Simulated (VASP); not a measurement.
Data:

```
CELL_PARAMETERS angstrom
      3.20944    -5.55891     0.00000
      3.20944     5.55891     0.00000
      0.00000     0.00000     5.08656
ATOMIC_POSITIONS crystal
  Se 0.00000 0.15548 0.66667
  Se 0.84452 0.84452 0.00000
  Se 0.15548 0.00000 0.33333
```

These are revPBE GGA, VASP's PBE PAW potentials (set 64) (plane waves; VASP) values and carry that method's errors. Settings: 520 eV cut-off, 4×4×5 Γ-centred mesh, Gaussian smearing of 0.050 eV, potentials Se.

Without a dispersion term in the relaxation, distances and binding between the weakly bound layers, chains or molecules are unreliable, and so is what depends on them. Here the chains stand much further apart than in real trigonal selenium, so the cell describes nearly separate chains.

Question: The ions and cell shape at fixed volume are relaxed. Give the cell that the relaxation ends in.

Answer: 
```
CELL_PARAMETERS angstrom
      3.23856    -5.60935     0.00000
      3.23856     5.60935     0.00000
      0.00000     0.00000     4.99550
ATOMIC_POSITIONS crystal
  Se 0.00000 0.15077 0.66667
  Se 0.84923 0.84923 0.00000
  Se 0.15077 0.00000 0.33333
```
Space group P3_121 (152), at a tolerance of 0.03 Å.

Question: How much energy does the relaxation gain?

Answer: The energy (σ→0) changes by -12.8 meV/atom, in 5 ionic steps.

```csv
step,E(σ→0) (eV),max force (eV/Å),pressure (GPa),volume (Å³)
1,-9.8229,0.631,-1.10,181.50
2,-9.8601,0.015,-0.11,181.50
3,-9.8603,0.032,-0.03,181.50
4,-9.8611,0.018,-0.01,181.50
5,-9.8615,0.001,0.01,181.50
```

The compound is Se in the trig structure. This cell is one point of a volume scan, at 1.06 of a reference volume that is itself far larger than real selenium's. Symmetry was kept, so distortions that lower it aren't found.
